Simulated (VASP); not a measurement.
Calculation: AM05 GGA, VASP's PBE PAW potentials (set 64) (plane waves; VASP 6.6.1).

VASP ran on this input.

**POSCAR**
```
Gd
1
    1.7939291948    -3.1071763024    -0.0000000000
    1.7939291948     3.1071763024     0.0000000000
    0.0000000000     0.0000000000     5.6307705799
Gd
2
Direct
  0.3333330000   0.6666670000   0.2500000000
  0.6666670000   0.3333330000   0.7500000000
```

INCAR:
```
NELM = 100   # most electronic steps
LCHARG = .False.
ENCUT = 520   # plane-wave cut-off (eV)
LORBIT = 11
LREAL = .False.   # projection in real space or not
LMAXMIX = 6   # l cut-off of mixed one-centre charges
SIGMA = 0.05
EDIFF = 1E-7   # SCF stop (eV)
ISMEAR = 0
ICHARG = 11
GGA = AM
LWAVE = .False.
ALGO = Normal
PREC = Accurate
SYSTEM = Gd
LASPH = .True.
```

### KPOINTS
```
k-points along high-symmetry lines
10
Line-mode
Reciprocal
  0.000000   0.000000   0.000000 ! GAMMA
  0.000000   0.500000   0.000000 ! M

  0.000000   0.500000   0.000000 ! M
 -0.333333   0.666667   0.000000 ! K

 -0.333333   0.666667   0.000000 ! K
  0.000000   0.000000   0.000000 ! GAMMA

  0.000000   0.000000   0.000000 ! GAMMA
  0.000000   0.000000   0.500000 ! A

  0.000000   0.000000   0.500000 ! A
  0.000000   0.500000   0.500000 ! L

  0.000000   0.500000   0.500000 ! L
 -0.333333   0.666667   0.500000 ! H

 -0.333333   0.666667   0.500000 ! H
  0.000000   0.000000   0.500000 ! A

  0.000000   0.500000   0.500000 ! L
  0.000000   0.500000   0.000000 ! M

 -0.333333   0.666667   0.500000 ! H
 -0.333333   0.666667   0.000000 ! K
```

POTCAR, in this order: Gd_3 (PBE.64 set). Program: vasp_std. Read from the step before: CHGCAR.

What VASP printed:

File OSZICAR:
```
       N       E                     dE             d eps       ncg     rms          rms(c)
DAV:   1     0.389768206482E+02    0.38977E+02   -0.89427E+03  2340   0.123E+03
DAV:   2    -0.815702172082E+01   -0.47134E+02   -0.45963E+02  2580   0.237E+02
DAV:   3    -0.990421533382E+01   -0.17472E+01   -0.16294E+01  3153   0.278E+01
DAV:   4    -0.993570216605E+01   -0.31487E-01   -0.31272E-01  2829   0.370E+00
DAV:   5    -0.993668169283E+01   -0.97953E-03   -0.97884E-03  3268   0.490E-01
DAV:   6    -0.993670576980E+01   -0.24077E-04   -0.24077E-04  3128   0.624E-02
DAV:   7    -0.993670670026E+01   -0.93046E-06   -0.93061E-06  3321   0.888E-03
DAV:   8    -0.993670671885E+01   -0.18585E-07   -0.19005E-07  2324   0.103E-03
   1 F= -.99367067E+01 E0= -.99349264E+01  d E =-.356055E-02
```

OUTCAR:
```
 val. band max:        3.4097715028   @ k =   0.0000   0.5000   0.4444

 cond. band min:       3.4326793799   @ k =   0.0000   0.3333   0.5000



 k-point     1 :       0.0000    0.0000    0.0000
  band No.  band energies     occupation
      1     -18.9022      2.00000
      2     -18.1492      2.00000
      3     -18.1492      2.00000
      4     -18.0094      2.00000
      5     -18.0094      2.00000
      6     -17.9578      2.00000
      7      -1.4423      2.00000
      8       1.2100      2.00000
      9       5.0626      0.00000
     10       5.0869      0.00000
     11       5.0870      0.00000
     12       5.4434      0.00000
     13       5.8208      0.00000

 k-point     2 :       0.0000    0.0556    0.0000
  band No.  band energies     occupation
      1     -18.8937      2.00000
      2     -18.1676      2.00000
      3     -18.1555      2.00000
      4     -18.0291      2.00000
      5     -18.0117      2.00000
      6     -17.9619      2.00000
      7      -1.3633      2.00000
      8       1.2858      2.00000
      9       4.8590      0.00000
     10       4.9351      0.00000
     11       5.1615      0.00000
     12       5.6186      0.00000
     13       5.7349      0.00000

 k-point     3 :       0.0000    0.1111    0.0000
  band No.  band energies     occupation
      1     -18.8683      2.00000
      2     -18.2206      2.00000
      3     -18.1731      2.00000
      4     -18.0848      2.00000
      5     -18.0184      2.00000
      6     -17.9741      2.00000
      7      -1.1325      2.00000
      8       1.5014      2.00000
      9       4.4738      0.00000
     10       4.5889      0.00000
     11       5.3836      0.00000
     12       5.4891      0.00000
     13       5.9081      0.00000

 k-point     4 :       0.0000    0.1667    0.0000
  band No.  band energies     occupation
      1     -18.8278      2.00000
      2     -18.3017      2.00000
      3     -18.1994      2.00000
      4     -18.1677      2.00000
...
```

The 4f electrons are frozen in the core of the lanthanide potential, so the 4f levels and their magnetism are missing. The run is not spin-polarised, though real Gd is ferromagnetic at low temperature. Gd is a metal: the "val. band max" and "cond. band min" above are only levels near the Fermi level at the sampled k-points, not the edges of a gap. The density is held fixed in this step, so its total energy and stress have no physical meaning.

The compound is Gd in the hcp structure. It was relaxed first.
